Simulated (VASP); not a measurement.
These are PBE GGA, VASP's PBE PAW potentials (set 64) (plane waves; VASP) values and carry that method's errors.

VASP input:

### INCAR
```
! general
SYSTEM  = Co2Si
PREC    = Accurate
ENCUT   = 400
LREAL   = .False.
LASPH   = .True.

! electronic loop
EDIFF   = 1E-6   ! SCF stop (eV)
NELM    = 100   ! most electronic steps
ALGO    = Normal   ! blocked Davidson
LMAXMIX = 4   ! l cut-off of mixed one-centre charges

! smearing
ISMEAR  = 1   ! Methfessel-Paxton
SIGMA   = 0.1   ! width (eV)

! functional
GGA     = PE   ! PBE

! spin
ISPIN   = 2   ! spin-polarised
MAGMOM  = ...

! ions
IBRION  = 2
NSW     = 60   ! most ionic steps
ISIF    = 3   ! ions, shape and volume
EDIFFG  = -0.02   ! ionic stop

! output
LWAVE   = .False.
LCHARG  = .False.
LORBIT  = 10
```

### POSCAR
```
Co2Si
1
    3.7088355111     0.0000000000     0.0000000000
    0.0000000000     4.9022373380     0.0000000000
    0.0000000000     0.0000000000     7.0155541695
Co Si
8 4
Direct
  0.2500000000   0.5366562971   0.7833870106
  0.2500000000   0.0366562971   0.7166129894
  0.7500000000   0.4633437029   0.2166129894
  0.7500000000   0.9633437029   0.2833870106
  0.2500000000   0.1722239829   0.0652852674
  0.2500000000   0.6722239829   0.4347147326
  0.7500000000   0.8277760171   0.9347147326
  0.7500000000   0.3277760171   0.5652852674
  0.2500000000   0.7048060153   0.1056112890
  0.2500000000   0.2048060153   0.3943887110
  0.7500000000   0.2951939847   0.8943887110
  0.7500000000   0.7951939847   0.6056112890
```

File KPOINTS:
```
Automatic
0
gamma
8 6 4
0 0 0
```

POTCAR, in this order: Co Si (PBE.64 set). Program: vasp_std.

### Question
Predict the energy per atom (σ→0), cell moment and band gap (on the k-mesh).

### Answer

The energy per atom (σ→0) is -6.953 eV/atom and the cell moment is 2.13 μB. The band gap (on the k-mesh) is none (metal, semimetal or under 0.01 eV) and the volume per atom is 10.60 Å^3/atom.

### OSZICAR
```
...
DAV:   1    -0.834398959663E+02   -0.11390E-02   -0.11779E-01 16624   0.152E+00    0.268E-01
DAV:   2    -0.834405385225E+02   -0.64256E-03   -0.11786E-02 20440   0.122E+00    0.340E-01
DAV:   3    -0.834409137273E+02   -0.37520E-03   -0.74729E-03 18024   0.164E+00    0.477E-01
DAV:   4    -0.834392595952E+02    0.16541E-02   -0.28052E-03 17824   0.101E+00    0.490E-02
DAV:   5    -0.834392826070E+02   -0.23012E-04   -0.53740E-04 16864   0.150E-01    0.462E-02
DAV:   6    -0.834392556431E+02    0.26964E-04   -0.79009E-05 17936   0.859E-02    0.104E-02
DAV:   7    -0.834392556513E+02   -0.82155E-08   -0.57015E-06 15408   0.150E-02
   6 F= -.83439256E+02 E0= -.83440247E+02  d E =-.498308E-03  mag=     2.1348
```

The compound is Co2Si in the sg62 structure. This run relaxes it. It started spin-polarised and ended ferromagnetic, with 0.38 and 0.20 μB on the two Co sites. Symmetry was kept, so distortions that lower it aren't found. The start is the result of an earlier pass.
